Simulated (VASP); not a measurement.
The system is TaAlO3.

```
Ta Al O
1.0
     3.08286   -0.03278    0.02902
    -1.56982    2.66013    0.01751
     0.12572    0.16019   13.13571
Ta Al O
2 2 6
Direct
  0.93952 0.98002 0.50379
  0.00623 0.01444 0.99389
  0.34648 0.67256 0.25255
  0.68605 0.30766 0.74158
  0.36807 0.63500 0.10128
  0.26803 0.63273 0.39290
  0.99797 0.97874 0.25229
  0.58841 0.30966 0.89559
  0.63490 0.27522 0.60535
  0.00298 0.08796 0.74975
```

The cell was built by a generator and needn't be a form met in nature.

| Item | Value |
| --- | --- |
| Program | VASP 6.6.1 |
| Task | relaxation of cell and atoms |
| Functional | PBE |
| Potentials or basis | VASP PAW PBE potentials, release 64 (Ta_pv, Al, O) |
| Cutoff | 520 eV |
| k mesh | 8 × 8 × 2 |
| Occupations | gaussian, width 0.15 eV |
| Spin | no spin polarisation |

At the start: pressure 5.2 GPa; volume 10.70 Å³/atom.

Problem. How do energy, volume and symmetry change on relaxing?

Solution. Over 35 steps the energy falls by 295.0 meV/atom and the volume is 10.51 Å³/atom (-1.8 %); space group P6_3/mmc (No. 194, to 0.05 Å).

Step by step:
| step | energy change (eV) | largest force (eV/Å) | pressure (GPa) | volume (Å³) |
| --- | --- | --- | --- | --- |
| 1 | 0.0000 | 14.5876 | 5.24 | 107.02 |
| 2 | 5.2911 | 34.3143 | 12.55 | 112.26 |
| 3 | 5.0281 | 34.0129 | 12.83 | 111.88 |
| 4 | 3.5120 | 29.2788 | 10.30 | 111.00 |
| 5 | -0.8822 | 11.8089 | -1.38 | 109.04 |
| 6 | -1.8515 | 4.4777 | -3.40 | 108.04 |
| 7 | -1.8591 | 3.8740 | -3.16 | 107.93 |
| 8 | -2.3286 | 3.8954 | 1.54 | 105.56 |
| 9 | -2.5770 | 1.1498 | -2.00 | 106.41 |
| 10 | -2.7748 | 0.7261 | 1.97 | 104.51 |
| 11 | -2.7769 | 0.8406 | 2.49 | 104.30 |
| 12 | -2.8756 | 0.6482 | -0.10 | 105.31 |
| 13 | -2.8773 | 0.7747 | -0.41 | 105.45 |
| 14 | -2.9061 | 0.4614 | -0.70 | 105.44 |
| 15 | -2.9062 | 0.4139 | -0.69 | 105.44 |
| 16 | -2.9279 | 0.2802 | 0.48 | 104.87 |
| 17 | -2.9287 | 0.2676 | 0.62 | 104.75 |
| 18 | -2.9363 | 0.2571 | -0.05 | 105.07 |
| 19 | -2.9363 | 0.2620 | 0.01 | 105.08 |
| 20 | -2.9412 | 0.0979 | -0.37 | 105.27 |
| 21 | -2.9417 | 0.1270 | -0.43 | 105.34 |
| 22 | -2.9449 | 0.1583 | 0.20 | 105.08 |
| 23 | -2.9450 | 0.1685 | 0.16 | 105.07 |
| 24 | -2.9476 | 0.0728 | 0.18 | 105.01 |
| 25 | -2.9476 | 0.0797 | 0.18 | 105.01 |
| 26 | -2.9483 | 0.0895 | -0.13 | 105.15 |
| 27 | -2.9483 | 0.0745 | -0.14 | 105.13 |
| 28 | -2.9490 | 0.0699 | -0.03 | 105.10 |
| 29 | -2.9491 | 0.0986 | 0.05 | 105.08 |
| 30 | -2.9497 | 0.0487 | 0.05 | 105.09 |
| 31 | -2.9497 | 0.0520 | 0.06 | 105.09 |
| 32 | -2.9500 | 0.0441 | -0.06 | 105.14 |
| 33 | -2.9502 | 0.0427 | -0.17 | 105.18 |
| 34 | -2.9503 | 0.0378 | 0.01 | 105.09 |
| 35 | -2.9503 | 0.0238 | -0.02 | 105.11 |

Final structure:
```
Ta Al O
1.0
     3.03673    0.00051   -0.00017
    -1.52047    2.63108    0.00101
     0.00361   -0.00165   13.15416
Ta Al O
2 2 6
Direct
  0.98334 0.98908 0.49889
  0.98455 0.99033 0.99892
  0.31693 0.65598 0.24890
  0.65022 0.32253 0.74890
  0.31769 0.65604 0.09957
  0.31665 0.65519 0.39819
  0.98372 0.98923 0.24884
  0.65140 0.32395 0.89823
  0.65059 0.32263 0.59961
  0.98354 0.98904 0.74894
```

The PBE cell relaxation behind this (10 atoms in its input) needed 23 min on 4 MPI ranks of Intel Xeon Platinum 8488C (Sapphire Rapids). Launch command: `mpirun -np 4 vasp_std > vasp.out`. The host was shared with other jobs.
